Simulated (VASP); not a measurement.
# TaWC₂: response to an epitaxial strain, by functional

TaWC₂, R-3m (no. 166), 12 atoms in the cell.

| Functional | d ln c / d ln a, c relaxed at each in-plane lattice | Biaxial modulus (GPa) |
|---|---|---|
| PBE | -0.89 | 572 |
| LDA | -0.92 | 615 |

Limits: a metal's c can move with the k mesh, which wasn't varied here.

## Input of the first row

INCAR.step1:
```
PREC     = Accurate       # precision mode
ENCUT    = 550            # plane-wave cutoff, eV
EDIFF    = 1E-7           # SCF threshold, eV
ISMEAR   = 1              # smearing method
SIGMA    = 0.1            # smearing width, eV
LREAL    = F              # projectors in reciprocal space
LASPH    = T              # aspherical terms in the spheres
NELM     = 100            # most SCF steps
ALGO     = Normal         # electronic algorithm
LWAVE    = F              # write WAVECAR
LCHARG   = F              # write CHGCAR
IBRION   = 2              # ionic algorithm
NSW      = 40             # ionic steps
ISIF     = 3              # what is computed and relaxed
EDIFFG   = -0.01          # ionic threshold
POTIM    = 0.5            # step
KPAR     = 8             
```

INCAR.step2, as INCAR.step1 but for:
```
+ LATTICE_CONSTRAINTS = .FALSE. .FALSE. .TRUE.
```

KPOINTS:
```
k-points
0
Gamma
  10 10 2
```

POSCAR.step1:
```
TaWC2
1.0
    3.1437102900      0.0000000000      0.0000000000
   -1.5718551500      2.7225329800      0.0000000000
    0.0000000000      0.0000000000     15.3048590200
W Ta C
3 3 6
Direct
    0.0000000000      0.0000000000      0.0000000000
    0.6666666700      0.3333333300      0.3333333300
    0.3333333300      0.6666666700      0.6666666700
    0.6666666700      0.3333333300      0.8333333300
    0.3333333300      0.6666666700      0.1666666700
    0.0000000000      0.0000000000      0.5000000000
    0.3333333300      0.6666666700      0.9175996700
    0.0000000000      0.0000000000      0.7490670000
    0.0000000000      0.0000000000      0.2509330000
    0.6666666700      0.3333333300      0.0824003300
    0.6666666700      0.3333333300      0.5842663300
    0.3333333300      0.6666666700      0.4157336700
```

POSCAR.step2:
```
TaWC2
1.0
    3.1395095832      0.0000000000      0.0000000000
   -1.5697547966      2.7188950612      0.0000000000
    0.0000000000      0.0000000000     15.2584273940
W Ta C
3 3 6
Direct
    0.0000000000      0.0000000000      0.0000000000
    0.6666666700      0.3333333300      0.3333333300
    0.3333333300      0.6666666700      0.6666666700
    0.6666666700      0.3333333300      0.8333333300
    0.3333333300      0.6666666700      0.1666666700
    1.0000000000      1.0000000000      0.5000000000
    0.3333333300      0.6666666700      0.9179433957
    0.0000000000      0.0000000000      0.7487232743
    0.0000000000      0.0000000000      0.2512767257
    0.6666666700      0.3333333300      0.0820566043
    0.6666666700      0.3333333300      0.5846100557
    0.3333333300      0.6666666700      0.4153899443
```

POSCAR.step3:
```
TaWC2
1.0
    3.0767193916      0.0000000000      0.0000000000
   -1.5383597007      2.6645171600      0.0000000000
    0.0000000000      0.0000000000     15.2584273940
W Ta C
3 3 6
Direct
    0.0000000000      0.0000000000      0.0000000000
    0.6666666700      0.3333333300      0.3333333300
    0.3333333300      0.6666666700      0.6666666700
    0.6666666700      0.3333333300      0.8333333300
    0.3333333300      0.6666666700      0.1666666700
    1.0000000000      1.0000000000      0.5000000000
    0.3333333300      0.6666666700      0.9179433957
    0.0000000000      0.0000000000      0.7487232743
    0.0000000000      0.0000000000      0.2512767257
    0.6666666700      0.3333333300      0.0820566043
    0.6666666700      0.3333333300      0.5846100557
    0.3333333300      0.6666666700      0.4153899443
```

POSCAR.step4:
```
TaWC2
1.0
    3.1081144874      0.0000000000      0.0000000000
   -1.5540572486      2.6917061106      0.0000000000
    0.0000000000      0.0000000000     15.2584273940
W Ta C
3 3 6
Direct
    0.0000000000      0.0000000000      0.0000000000
    0.6666666700      0.3333333300      0.3333333300
    0.3333333300      0.6666666700      0.6666666700
    0.6666666700      0.3333333300      0.8333333300
    0.3333333300      0.6666666700      0.1666666700
    1.0000000000      1.0000000000      0.5000000000
    0.3333333300      0.6666666700      0.9179433957
    0.0000000000      0.0000000000      0.7487232743
    0.0000000000      0.0000000000      0.2512767257
    0.6666666700      0.3333333300      0.0820566043
    0.6666666700      0.3333333300      0.5846100557
    0.3333333300      0.6666666700      0.4153899443
```

POSCAR.step5:
```
TaWC2
1.0
    3.1709046791      0.0000000000      0.0000000000
   -1.5854523446      2.7460840118      0.0000000000
    0.0000000000      0.0000000000     15.2584273940
W Ta C
3 3 6
Direct
    0.0000000000      0.0000000000      0.0000000000
    0.6666666700      0.3333333300      0.3333333300
    0.3333333300      0.6666666700      0.6666666700
    0.6666666700      0.3333333300      0.8333333300
    0.3333333300      0.6666666700      0.1666666700
    1.0000000000      1.0000000000      0.5000000000
    0.3333333300      0.6666666700      0.9179433957
    0.0000000000      0.0000000000      0.7487232743
    0.0000000000      0.0000000000      0.2512767257
    0.6666666700      0.3333333300      0.0820566043
    0.6666666700      0.3333333300      0.5846100557
    0.3333333300      0.6666666700      0.4153899443
```

POSCAR.step6:
```
TaWC2
1.0
    3.2022997749      0.0000000000      0.0000000000
   -1.6011498925      2.7732729624      0.0000000000
    0.0000000000      0.0000000000     15.2584273940
W Ta C
3 3 6
Direct
    0.0000000000      0.0000000000      0.0000000000
    0.6666666700      0.3333333300      0.3333333300
    0.3333333300      0.6666666700      0.6666666700
    0.6666666700      0.3333333300      0.8333333300
    0.3333333300      0.6666666700      0.1666666700
    1.0000000000      1.0000000000      0.5000000000
    0.3333333300      0.6666666700      0.9179433957
    0.0000000000      0.0000000000      0.7487232743
    0.0000000000      0.0000000000      0.2512767257
    0.6666666700      0.3333333300      0.0820566043
    0.6666666700      0.3333333300      0.5846100557
    0.3333333300      0.6666666700      0.4153899443
```

Commands (each step's output is kept before the next begins):
```
cat potpaw_PBE.64/W_sv/POTCAR potpaw_PBE.64/Ta_pv/POTCAR potpaw_PBE.64/C/POTCAR > POTCAR
cp INCAR.step1 INCAR
cp POSCAR.step1 POSCAR
mpirun -np 8 vasp_std > vasp.out
# POSCAR: the relaxed cell with a and b scaled by 1
cp INCAR.step2 INCAR
cp POSCAR.step2 POSCAR
mpirun -np 8 vasp_std > vasp.out
# POSCAR: the relaxed cell with a and b scaled by 0.98
cp POSCAR.step3 POSCAR
mpirun -np 8 vasp_std > vasp.out
# POSCAR: the relaxed cell with a and b scaled by 0.99
cp POSCAR.step4 POSCAR
mpirun -np 8 vasp_std > vasp.out
# POSCAR: the relaxed cell with a and b scaled by 1.01
cp POSCAR.step5 POSCAR
mpirun -np 8 vasp_std > vasp.out
# POSCAR: the relaxed cell with a and b scaled by 1.02
cp POSCAR.step6 POSCAR
mpirun -np 8 vasp_std > vasp.out
```

Changes of the last row against the first:
```
(all steps)
+ GGA = CA
- cat potpaw_PBE.64/W_sv/POTCAR potpaw_PBE.64/Ta_pv/POTCAR potpaw_PBE.64/C/POTCAR > POTCAR
+ cat potpaw_LDA.64/W_sv/POTCAR potpaw_LDA.64/Ta_pv/POTCAR potpaw_LDA.64/C/POTCAR > POTCAR
```

VASP 6.6.1 took 772 s on 8 cores (Intel Xeon Platinum 8375C @ 2.90GHz (Ice Lake)), a shared host.
